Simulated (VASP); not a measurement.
VASP runs on CsH (space group Pm-3m) share one base input (LDA (Ceperley-Alder, Perdew-Zunger), plane waves, VASP's LDA PAW potentials (set 64)) and change the settings named in each case.

**INCAR**
```
# general
SYSTEM   =  CsH
PREC     =  Accurate
ENCUT    =  300
LREAL    =  .FALSE.
LASPH    =  .TRUE.

# electronic loop
EDIFF    =  1E-6
NELM     =  100
ALGO     =  Normal
LMAXMIX  =  4

# smearing
ISMEAR   =  0
SIGMA    =  0.01

# ions
ISIF     =  2

# output
LWAVE    =  .FALSE.
LCHARG   =  .FALSE.
```

File POSCAR:
```
CsH
3.8145920
  1.0000000000   0.0000000000   0.0000000000
  0.0000000000   1.0000000000   0.0000000000
  0.0000000000   0.0000000000   1.0000000000
Cs H
1 1
Cart
  0.0000000000   0.0000000000   0.0000000000
  0.5000000000   0.5000000000   0.5000000000
```

KPOINTS:
```
Automatic mesh
0
Gamma
7 7 7
0 0 0
```

POTCAR, in this order: Cs_sv H (LDA.64 set). Program: vasp_std.

| change | E(σ→0) (eV/atom) | pressure (GPa) |
|---|---|---|
| base run | -2.4498 | -2.24 |
| GGA = PS, POTCAR Cs_sv H (PBE.64 set) | -2.2712 | -1.21 |
| GGA_COMPAT = .FALSE., LNONCOLLINEAR = .TRUE., LSORBIT = .TRUE., MAGMOM = 0.0 0.0 0.0 0.0 0.0 0.0, program vasp_ncl | -2.5241 | [?] |
| KPOINTS 1×1×1 Γ-centred mesh | -2.0665 | 14.16 |

Task: Complete the blanks.

Result: 
- GGA_COMPAT = .FALSE., LNONCOLLINEAR = .TRUE., LSORBIT = .TRUE., MAGMOM = 0.0 0.0 0.0 0.0 0.0 0.0, program vasp_ncl, pressure (GPa): -2.25

Energies of different potentials or functionals have different zeros.  Unless said otherwise, spin-orbit coupling is left out, though it shifts the bands of the heavy elements here. At 300 eV the pressure can carry a Pulay error.

Left out are runs that ran out of time, are held back, or changed the cell or the kind of run, fixed moments of cells without a moment, rows past the twelfth, gaps on odd meshes, pressures of charged cells and columns that move by less than the noise.

The structure comes from a computed database's CsH entry (Pm-3m); how it stands against other phases isn't given here. The cell was not relaxed at this level, its lattice was scaled by up to 2.5 %.
